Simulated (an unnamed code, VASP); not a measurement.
# Cross-check of Ta8C3N5 between VASP and the unnamed code, part 3 of 3

Aim: how closely do two programs agree when they are given the same cell, functional and k mesh? The cell is taken from a series of runs on this material, whose earlier steps may have relaxed, scaled, displaced or heated it; both programs get it as it stands.

VASP 6.6.1 and the unnamed code.

So far: Set-up; VASP: relaxation of cell and atoms, PBEsol, pair 1; the unnamed code: relaxation of cell and atoms, PBEsol, pair 1; Comparison.

### Step 5. VASP: relaxation of cell and atoms, PBEsol, pair 2

Level of this step: PBEsol; plane waves and PAW (Ta_pv, N, C) (VASP).

The relaxed volume is the usual yardstick between codes: in a stiff, nearly cubic crystal its relative difference is about their pressure difference at one cell divided by the bulk modulus.

The input, INCAR:

```
SYSTEM = Ta4C3N
PREC = Accurate
ENCUT = 600
EDIFF = 1E-07
NELM = 120
ISMEAR = -1
SIGMA = 0.05
LREAL = .FALSE.
ALGO = Normal
GGA = PS
NBANDS = 77
LASPH = .TRUE.
LORBIT = 11
LWAVE = .FALSE.
LCHARG = .FALSE.
ISIF = 3
IBRION = 2
NSW = 80
EDIFFG = -0.005
GGA_COMPAT = .FALSE.
NELMIN = 4
KPAR = 4
```

The input, POSCAR:

```
Ta4C3N
1.0
    0.0000000000      4.4450000000      4.4450000000
    4.4450000000      0.0000000000      4.4450000000
    4.4450000000      4.4450000000      0.0000000000
Ta N C
8 2 6
Direct
    0.0000000000      0.0000000000      0.0000000000
    0.0000000000      0.0000000000      0.5000000000
    0.0000000000      0.5000000000      0.0000000000
    0.0000000000      0.5000000000      0.5000000000
    0.5000000000      0.0000000000      0.0000000000
    0.5000000000      0.0000000000      0.5000000000
    0.5000000000      0.5000000000      0.0000000000
    0.5000000000      0.5000000000      0.5000000000
    0.2500000000      0.2500000000      0.2500000000
    0.2500000000      0.2500000000      0.7500000000
    0.2500000000      0.7500000000      0.2500000000
    0.2500000000      0.7500000000      0.7500000000
    0.7500000000      0.2500000000      0.2500000000
    0.7500000000      0.2500000000      0.7500000000
    0.7500000000      0.7500000000      0.2500000000
    0.7500000000      0.7500000000      0.7500000000
```

The input, KPOINTS:

```
Automatic mesh
0
Gamma
7 7 7
0 0 0
```

The projector-augmented-wave data sets are Ta_pv, N and C (PBE family, release 64).

Started as:

```console
> mpirun -np 4 vasp_std
```

Numbers of over 12 decimals in the logs are rounded to 6 here.

Log:

```text
[banner, memory and clock lines left out]
running    4 mpi-ranks, on    1 nodes
[...]
[... a notice as in an earlier step ...]

 LDA part: xc-table for (Slater+PW92), standard interpolation
 POSCAR, INCAR and KPOINTS ok, starting setup
[...]
entering main loop
       N       E                     dE             d eps       ncg     rms          rms(c)
DAV:   1     0.128703422910E+04    0.12870E+04   -0.70778E+04  9856   0.185E+03
DAV:   2    -0.101677478926E+03   -0.13887E+04   -0.13405E+04 10590   0.530E+02
DAV:   3    -0.210052077628E+03   -0.10837E+03   -0.10561E+03 11904   0.132E+02
DAV:   4    -0.213621352341E+03   -0.35693E+01   -0.35122E+01 12032   0.219E+01
[...]
DAV:  15    -0.187815852975E+03    0.21290E-06   -0.12733E-06 11064   0.355E-03    0.128E-03
DAV:  16    -0.187815852820E+03    0.15510E-06   -0.21007E-07  8984   0.165E-03    0.510E-04
DAV:  17    -0.187815852828E+03   -0.73542E-08   -0.21271E-08  7136   0.594E-04
   1 F= -.18781585E+03 E0= -.18779473E+03  d E =-.187816E+03
[... from here on, the cycles between the ionic steps are left out ...]
   2 F= -.18784345E+03 E0= -.18782450E+03  d E =-.275954E-01
   5 F= -.18806692E+03 E0= -.18804793E+03  d E =-.140846E+00
   6 F= -.18805278E+03 E0= -.18803357E+03  d E =0.141312E-01
   7 F= -.18807367E+03 E0= -.18805455E+03  d E =-.675437E-02
   8 F= -.18807436E+03 E0= -.18805543E+03  d E =-.685117E-03
   9 F= -.18807477E+03 E0= -.18805617E+03  d E =-.110343E-02
  10 F= -.18807504E+03 E0= -.18805660E+03  d E =-.270122E-03
  11 F= -.18807506E+03 E0= -.18805659E+03  d E =-.283843E-03
  12 F= -.18807515E+03 E0= -.18805673E+03  d E =-.917037E-04
  13 F= -.18807515E+03 E0= -.18805675E+03  d E =-.964338E-04
[...]
reached required accuracy - stopping structural energy minimisation
```

Parts of OUTCAR (step 5):

```text
  Total        0.0206300      0.0206300      0.0134056      0.0341576      0.0000000      0.0000000
  in kB        0.1896787      0.1896787      0.1232552      0.3140559      0.0000000      0.0000000
  external PRESSURE =       0.1675376 kB  Pullay stress =       0.0000000 kB

 POSITION                                       TOTAL-FORCE (eV/Angst)
 -----------------------------------------------------------------------------------
      4.43804      4.43804      8.81066        -0.000000     -0.000000      0.002546
      6.65705      6.65705      8.81066        -0.000000     -0.000000      0.002546
      2.27427      4.38278      6.65432        -0.002892      0.002892      0.000000
      4.49329      6.60180      6.65432        -0.002892      0.002892      0.000000
      4.38278      2.27427      6.65432         0.002892     -0.002892      0.000000
      6.60180      4.49329      6.65432         0.002892     -0.002892      0.000000
      6.65705      6.65705      4.49797         0.000000      0.000000     -0.002546
      4.43804      4.43804      4.49797         0.000000      0.000000     -0.002546
      2.21902      2.21902      2.21811         0.000000      0.000000      0.000000
      4.43804      4.43804      2.21811         0.000000      0.000000      0.000000
      4.43489      2.22216      4.43621         0.000000      0.000000      0.000000
      6.65391      4.44118      4.43621         0.000000      0.000000      0.000000
      2.22216      4.43489      4.43621         0.000000      0.000000      0.000000
      4.44118      6.65391      4.43621         0.000000      0.000000      0.000000
      4.43804      4.43804      6.65432         0.000000      0.000000      0.000000
      6.65705      6.65705      6.65432         0.000000      0.000000      0.000000
 -----------------------------------------------------------------------------------
    total drift:                                0.000000      0.000000     -0.000000

  FREE ENERGIE OF THE ION-ELECTRON SYSTEM (eV)
  ---------------------------------------------------
  free  energy   TOTEN  =      -188.0751538618 eV

  energy  without entropy=     -188.0383459383  energy(sigma->0) =     -188.05674990

[... 1 part as in an earlier step ...]

[... 3 further parts left out ...]
[key lines of the parts left out:]
E-fermi :   8.5497
```

The run keeps the 8 symmetry operations of its start, so it cannot find a distortion of lower symmetry.

### Step 6. The unnamed code: relaxation of cell and atoms, PBEsol, pair 2

The same cell, functional, mesh and smearing now go to the unnamed code.

The cell is taken from a series of runs on this material, whose earlier steps may have relaxed, scaled, displaced or heated it; both programs get it as it stands.

The input, input.yaml:

```yaml
crystal:
  lattice:
    - [0.0, 4.445, 4.445]
    - [4.445, 0.0, 4.445]
    - [4.445, 4.445, 0.0]
  atoms:
    - { symbol: Ta, position: [0.0, 0.0, 0.0] }
    - { symbol: Ta, position: [0.0, 0.0, 0.5] }
    - { symbol: Ta, position: [0.0, 0.5, 0.0] }
    - { symbol: Ta, position: [0.0, 0.5, 0.5] }
    - { symbol: Ta, position: [0.5, 0.0, 0.0] }
    - { symbol: Ta, position: [0.5, 0.0, 0.5] }
    - { symbol: Ta, position: [0.5, 0.5, 1.0] }
    - { symbol: Ta, position: [0.5, 0.5, 0.5] }
    - { symbol: "N", position: [0.25, 0.25, 0.25] }
    - { symbol: "N", position: [0.25, 0.25, 0.75] }
    - { symbol: C, position: [0.25, 0.75, 0.25] }
    - { symbol: C, position: [0.25, 0.75, 0.75] }
    - { symbol: C, position: [0.75, 0.25, 0.25] }
    - { symbol: C, position: [0.75, 0.25, 0.75] }
    - { symbol: C, position: [0.75, 0.75, 0.25] }
    - { symbol: C, position: [0.75, 0.75, 0.75] }
kpoints:
  mp_grid: { grid: [7, 7, 7] }
scf:
  occupations: { method: fermi_dirac, width: 0.05 }
hamiltonian:
  xc: pbesol
  pseudopotentials: { kind: paw, paw: { folder: soft_1 }, xc_functional: pbe }
basis:
  ecutwfc: 600
output:
  forces: true
  stress: true
relax:
  f_tol: 0.005
  max_steps: 70
  cell: { stress_tol: 0.02, p_target: 0 }
```

Started as:

```console
> dft run input.yaml --threads 4 --pin off --max-ram 10240MiB --backend cpu --events-out ev --progress --plain --runs-dir out
```

Log:

```text
[...]
Crystal: 16 atoms, lattice volume = 175.649 Å³
Basis set: ecut = 600 eV, 5961 PW (Γ), exchange–correlation on 108×108×108 points (8 copies of the dense FFT grid, shifted against one another)
Bands: 85, of which v1, the nominal top of the filled ones, is band 69 counted from 1 (68 counted from 0)
Symmetry: 16 space group operations
[...]
k-points: 64 of 343
[...]
- { symbol: N, position: [0.250000, 0.250000, 0.25] }
    - { symbol: N, position: [0.250000, 0.250000, 0.75] }
    - { symbol: C, position: [0.250000, 0.75, 0.250000] }
    - { symbol: C, position: [0.250000, 0.75, 0.750000] }
    - { symbol: C, position: [0.75, 0.250000, 0.250000] }
    - { symbol: C, position: [0.75, 0.250000, 0.750000] }
    - { symbol: C, position: [0.750000, 0.750000, 0.250000] }
    - { symbol: C, position: [0.750000, 0.750000, 0.750000] }
[key lines of the parts left out:]
SCF converged after 5 iterations
Free energy (F): -80709.233145 eV
Fermi energy:    20.311031 eV
P = ⅓ Tr σ = 0.0097 GPa (0.097 kbar)
```

Together with any earlier pass of the relaxation (not shown), it took 2.3 min on 4 threads of Arm Neoverse V2, shared host.

### Step 7. Differences

What differs besides the data sets and the points named for the pairs above, as far as they apply: the data sets hold 138 valence electrons in the unnamed code (on its PAW soft_1 files) and 122 in VASP. Total energies have different zeros and are not compared.

The two programs side by side:

| quantity | unnamed code | VASP | difference |
| --- | --- | --- | --- |
| volume (Å³) | 173.80 | 174.26 | -0.26 % |
| edge a after relaxation, in the typed setting (Å) | 6.265 | 6.271 | -0.09 % |
| edge c after relaxation, in the typed setting (Å) | 6.271 | 6.276 | -0.08 % |

### Step 8. Results

```
difference in volume (relaxation of cell and atoms, PBEsol, pair 1) : -0.29 %
difference in volume (relaxation of cell and atoms, PBEsol, pair 2) : -0.26 %
```

**Reading.** The difference in volume is -0.29 % (relaxation of cell and atoms, PBEsol, pair 1), within the 1.2 % picked in this series as the mark of a large difference, as far as the stopping tolerances let one tell. The data sets hold unlike numbers of valence electrons (141 in the unnamed code and 125 in VASP and 138 in the unnamed code and 122 in VASP), so part of the differences may come from the potentials. Such differences can come from data sets, numerical settings and the points named under the comparisons, not from the functional's error against experiment.

[Lines on the potential files, build, host, timing and source positions are cut from VASP's logs without a mark.]

[Logs are printed without paths, hosts, clocks, repeated set-up lines and the standing remarks that a program may print on its own settings, such as how far it seeks lower states.]

[Hosts, paths, dates, database ids (printed as entryN), source tags and the programs' standing remarks are cut or masked in the printed files.]

[VASP runs that did not converge can be left out without a line of their own.]
